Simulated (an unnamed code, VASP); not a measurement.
# SiGe2N4: VASP beside the unnamed code, part 3 of 3

Aim: how closely do two programs agree when they are given the same cell, functional and k mesh? Of the first pair: The two relaxations start from unlike cells of this crystal (the structure described is the unnamed code's start), so only their ends are compared.

VASP 6.6.1 and the unnamed code.

So far: The structure; the unnamed code: relaxation of cell and atoms, PBEsol, pair 1; VASP: relaxation of cell and atoms, PBEsol, pair 1; Comparison.

## Step 5: VASP: relaxation of cell and atoms, PBEsol, pair 2

Level of this step: PBEsol; plane waves and PAW (Ge_d, Si, N) (VASP).

The relaxed volume is the usual yardstick between codes: in a stiff, nearly cubic crystal its relative difference is about their pressure difference at one cell divided by the bulk modulus.

INCAR reads:

```
SYSTEM = SiGe5N8
PREC = Accurate
ENCUT = 600
EDIFF = 1E-07
NELM = 120
ISMEAR = -1
SIGMA = 0.02
LREAL = .FALSE.
ALGO = Normal
GGA = PS
NBANDS = 71
LORBIT = 11
LWAVE = .FALSE.
LCHARG = .FALSE.
ISIF = 3
IBRION = 2
NSW = 80
EDIFFG = -0.005
LASPH = .TRUE.
GGA_COMPAT = .FALSE.
NELMIN = 4
EFERMI = MIDGAP
KPAR = 4
```

POSCAR reads:

```
SiGe5N8
1.0
    7.6044000000      0.0000000000      0.0000000000
   -3.8022000000      6.5856035800      0.0000000000
    0.0000000000      0.0000000000      2.9063000000
Ge Si N
5 1 8
Direct
    0.7684770000      0.1745570000      0.2500000000
    0.5939200000      0.7684770000      0.7500000000
    0.8254430000      0.5939200000      0.2500000000
    0.2315230000      0.8254430000      0.7500000000
    0.4060800000      0.2315230000      0.2500000000
    0.1745570000      0.4060800000      0.7500000000
    0.0305000000      0.3302400000      0.2500000000
    0.7002600000      0.0305000000      0.7500000000
    0.6697600000      0.7002600000      0.2500000000
    0.9695000000      0.6697600000      0.7500000000
    0.2997400000      0.9695000000      0.2500000000
    0.3302400000      0.2997400000      0.7500000000
    0.6666666700      0.3333333300      0.2500000000
    0.3333333300      0.6666666700      0.7500000000
```

KPOINTS reads:

```
Automatic mesh
0
Gamma
4 4 9
0 0 0
```

PAW data sets: Ge_d, Si and N (PBE family, release 64).

On the command line:

```sh
> mpirun -np 4 vasp_std
```

Numbers of over 12 decimals in the logs are rounded to 6 here.

Log:

```text
[banner, memory and clock lines left out]
running    4 mpi-ranks, on    1 nodes
[...]
[... a notice as in an earlier step ...]

 LDA part: xc-table for (Slater+PW92), standard interpolation
 POSCAR, INCAR and KPOINTS ok, starting setup
[...]
entering main loop
       N       E                     dE             d eps       ncg     rms          rms(c)
DAV:   1     0.194704596964E+04    0.19470E+04   -0.51535E+04 10109   0.460E+03
DAV:   2     0.378067678847E+03   -0.15690E+04   -0.14613E+04  7116   0.133E+03
DAV:   3    -0.689907438766E+02   -0.44706E+03   -0.42525E+03  7838   0.337E+02
DAV:   4    -0.116970431336E+03   -0.47980E+02   -0.47412E+02  8212   0.126E+02
[...]
DAV:  15    -0.100871048065E+03   -0.28855E-05   -0.73297E-06  9256   0.502E-02    0.462E-03
DAV:  16    -0.100871048807E+03   -0.74262E-06   -0.27070E-06  8818   0.244E-02    0.252E-03
DAV:  17    -0.100871048851E+03   -0.44090E-07   -0.84682E-07  8744   0.179E-02
   1 F= -.10087105E+03 E0= -.10087105E+03  d E =-.100871E+03
[... from here on, the cycles between the ionic steps are left out ...]
   2 F= -.98857308E+02 E0= -.98856849E+02  d E =0.201374E+01
  32 F= -.10391678E+03 E0= -.10391678E+03  d E =-.245711E-04
  33 F= -.10391681E+03 E0= -.10391681E+03  d E =-.491367E-04
  34 F= -.10391682E+03 E0= -.10391682E+03  d E =-.146936E-04
  35 F= -.10391683E+03 E0= -.10391683E+03  d E =-.190400E-04
  36 F= -.10391684E+03 E0= -.10391684E+03  d E =-.130402E-04
  37 F= -.10391684E+03 E0= -.10391684E+03  d E =-.157729E-04
  38 F= -.10391685E+03 E0= -.10391685E+03  d E =-.768871E-05
  39 F= -.10391685E+03 E0= -.10391685E+03  d E =-.820988E-05
  40 F= -.10391685E+03 E0= -.10391685E+03  d E =-.861269E-05
  41 F= -.10391686E+03 E0= -.10391686E+03  d E =-.552166E-05
  42 F= -.10391686E+03 E0= -.10391686E+03  d E =-.582533E-05
  43 F= -.10391686E+03 E0= -.10391686E+03  d E =-.623670E-05
  44 F= -.10391686E+03 E0= -.10391686E+03  d E =-.285389E-05
 trial-energy change:   -0.000003  1 .order   -0.000003   -0.000006    0.000000
 step:   0.5877(harm=  0.5877)  dis= 0.00025  next Energy=  -103.916860 (dE=-0.282E-05)
 reached required accuracy - stopping structural energy minimisation
```

OUTCAR, selected parts (step 5):

```text
  Total        0.0053816      0.0151997      0.0158435     -0.0015504      0.0000000      0.0000000
  in kB        0.0512171      0.1446561      0.1507836     -0.0147552      0.0000000      0.0000000
  external PRESSURE =       0.1155523 kB  Pullay stress =       0.0000000 kB

 POSITION                                       TOTAL-FORCE (eV/Angst)
 -----------------------------------------------------------------------------------
      5.44919      1.19529      0.76308         0.001232      0.000035      0.000000
      1.66981      5.26774      2.28923        -0.002508     -0.000006      0.000000
      4.24416      4.10325      0.76308         0.002026     -0.000261      0.000000
     -1.41385      5.73681      2.28923        -0.000405     -0.000293      0.000000
      2.26181      1.64781      0.76308         0.000926     -0.000367      0.000000
     -0.25983      2.82973      2.28923        -0.000158     -0.000234      0.000000
     -1.04570      2.35474      0.76308         0.001235     -0.003006      0.000000
      5.48184      0.18039      2.28923        -0.000428     -0.001730      0.000000
      2.53947      4.77976      0.76308        -0.001158     -0.000314      0.000000
      5.07680      4.64674      2.28923         0.000118      0.001882      0.000000
     -1.43758      6.74651      0.76308        -0.000899      0.002801      0.000000
      1.33254      2.10151      2.28923        -0.000908      0.002471      0.000000
      3.97973      2.29855      0.76308         0.000875     -0.000249      0.000000
     -0.01621      4.55106      2.28923         0.000053     -0.000729      0.000000
 -----------------------------------------------------------------------------------
    total drift:                               -0.001708      0.000468     -0.000000

  FREE ENERGIE OF THE ION-ELECTRON SYSTEM (eV)
  ---------------------------------------------------
  free  energy   TOTEN  =      -103.9168597874 eV

  energy  without entropy=     -103.9168597874  energy(sigma->0) =     -103.91685979

[... 1 part as in an earlier step ...]

[... 3 further parts left out ...]
[key lines of the parts left out:]
E-fermi :   6.4832
```

After so large a change of volume the plane waves of the start cell no longer fit, so the final stress carries a basis-set error.

## Step 6: unnamed code: relaxation of cell and atoms, PBEsol, pair 2

The same cell, functional, mesh and smearing now go to the unnamed code.

The cell is taken from a series of runs on this material, whose earlier steps may have relaxed, scaled, displaced or heated it; both programs get it as it stands.

input.yaml reads:

```yaml
crystal:
  lattice:
    - [7.6044, 0.0, 0.0]
    - [-3.8022, 6.58560358, 0.0]
    - [0.0, 0.0, 2.9063]
  atoms:
    - { symbol: Ge, position: [0.768477, 0.174557, 0.25] }
    - { symbol: Ge, position: [0.59392, 0.768477, 0.75] }
    - { symbol: Ge, position: [0.825443, 0.59392, 0.25] }
    - { symbol: Ge, position: [0.231523, 0.825443, 0.75] }
    - { symbol: Ge, position: [0.40608, 0.231523, 0.25] }
    - { symbol: Si, position: [0.174557, 0.40608, 0.75] }
    - { symbol: "N", position: [0.0305, 0.33024, 0.25] }
    - { symbol: "N", position: [0.70026, 0.0305, 0.75] }
    - { symbol: "N", position: [0.66976, 0.70026, 0.25] }
    - { symbol: "N", position: [0.9695, 0.66976, 0.75] }
    - { symbol: "N", position: [0.29974, 0.9695, 0.25] }
    - { symbol: "N", position: [0.33024, 0.29974, 0.75] }
    - { symbol: "N", position: [0.66666667, 0.33333333, 0.25] }
    - { symbol: "N", position: [0.33333333, 0.66666667, 0.75] }
kpoints:
  mp_grid: { grid: [4, 4, 9] }
scf:
  occupations: { method: fermi_dirac, width: 0.02 }
hamiltonian:
  xc: pbesol
  pseudopotentials: { kind: paw, paw: { folder: soft_1 }, xc_functional: pbe }
basis:
  ecutwfc: 600
output:
  forces: true
  stress: true
relax:
  f_tol: 0.005
  max_steps: 70
  cell: { stress_tol: 0.02, p_target: 0 }
```

On the command line:

```sh
> dft run input.yaml --threads 4 --pin off --max-ram 10240MiB --backend cpu --events-out ev --progress --plain --runs-dir out
```

Log:

```text
[...]
Crystal: 14 atoms, lattice volume = 145.546 Å³
Basis set: ecut = 600 eV, 4799 PW (Γ), exchange–correlation on 128×128×48 points (8 copies of the dense FFT grid, shifted against one another)
Bands: 71, of which v1, the nominal top of the filled ones, is band 57 counted from 1 (56 counted from 0)
Symmetry: 2 space group operations
[...]
- { symbol: N, position: [0.039178, 0.340156, 0.25] }
    - { symbol: N, position: [0.701268, 0.026364, 0.75] }
    - { symbol: N, position: [0.663868, 0.690187, 0.25] }
    - { symbol: N, position: [0.973354, 0.672001, 0.75] }
    - { symbol: N, position: [0.307617, 0.974707, 0.25] }
    - { symbol: N, position: [0.319147, 0.303841, 0.75] }
    - { symbol: N, position: [0.665923, 0.332383, 0.25] }
    - { symbol: N, position: [0.326713, 0.657211, 0.75] }
[key lines of the parts left out:]
SCF converged after 6 iterations
Free energy (F): -24921.342784 eV
Fermi energy:    9.894321 eV
P = ⅓ Tr σ = -0.0013 GPa (-0.013 kbar)
```

Together with a second run for the bands and any earlier pass of the relaxation (not shown), it took 2.4 min on 4 threads of AMD EPYC 9B14 (Zen 4), shared host.

## Step 7: Comparison

What differs besides the data sets and the points named for the pairs above, as far as they apply: VASP's second relaxation, with the basis of the relaxed cell, did not converge, so the first is compared. Total energies have different zeros and are not compared.

Both answers:

| quantity | unnamed code | VASP | difference |
| --- | --- | --- | --- |
| volume (Å³) | 168.63 | 168.35 | +0.17 % |
| edge a after relaxation, in the typed setting (Å) | 7.973 | 7.968 | +0.06 % |
| edge b after relaxation, in the typed setting (Å) | 7.994 | 7.990 | +0.05 % |
| edge c after relaxation, in the typed setting (Å) | 3.054 | 3.052 | +0.06 % |

## Step 8: Summary of results

```yaml
difference_in_volume_relaxation_of_cell_and_atoms_pbesol_pair_1: 0.18 %
difference_in_volume_relaxation_of_cell_and_atoms_pbesol_pair_2: 0.17 %
```

In words: The difference in volume is 0.18 % (relaxation of cell and atoms, PBEsol, pair 1), within the 1.2 % picked in this series as the mark of a large difference, as far as the stopping tolerances let one tell. VASP runs on this material, other cells and data sets included, that failed, so that no pair exists: relaxation of cell and atoms, PBEsol (timeout). How closely two codes agree says nothing of how well the functional describes the real material.

[Lines on the potential files, build, host, timing and source positions are cut from VASP's logs without a mark.]

[Logs are printed without paths, hosts, clocks, repeated set-up lines and the standing remarks that a program may print on its own settings, such as how far it seeks lower states.]

[Hosts, paths, dates, database ids (printed as entryN), source tags and the programs' standing remarks are cut or masked in the printed files.]

[VASP runs that did not converge can be left out without a line of their own.]
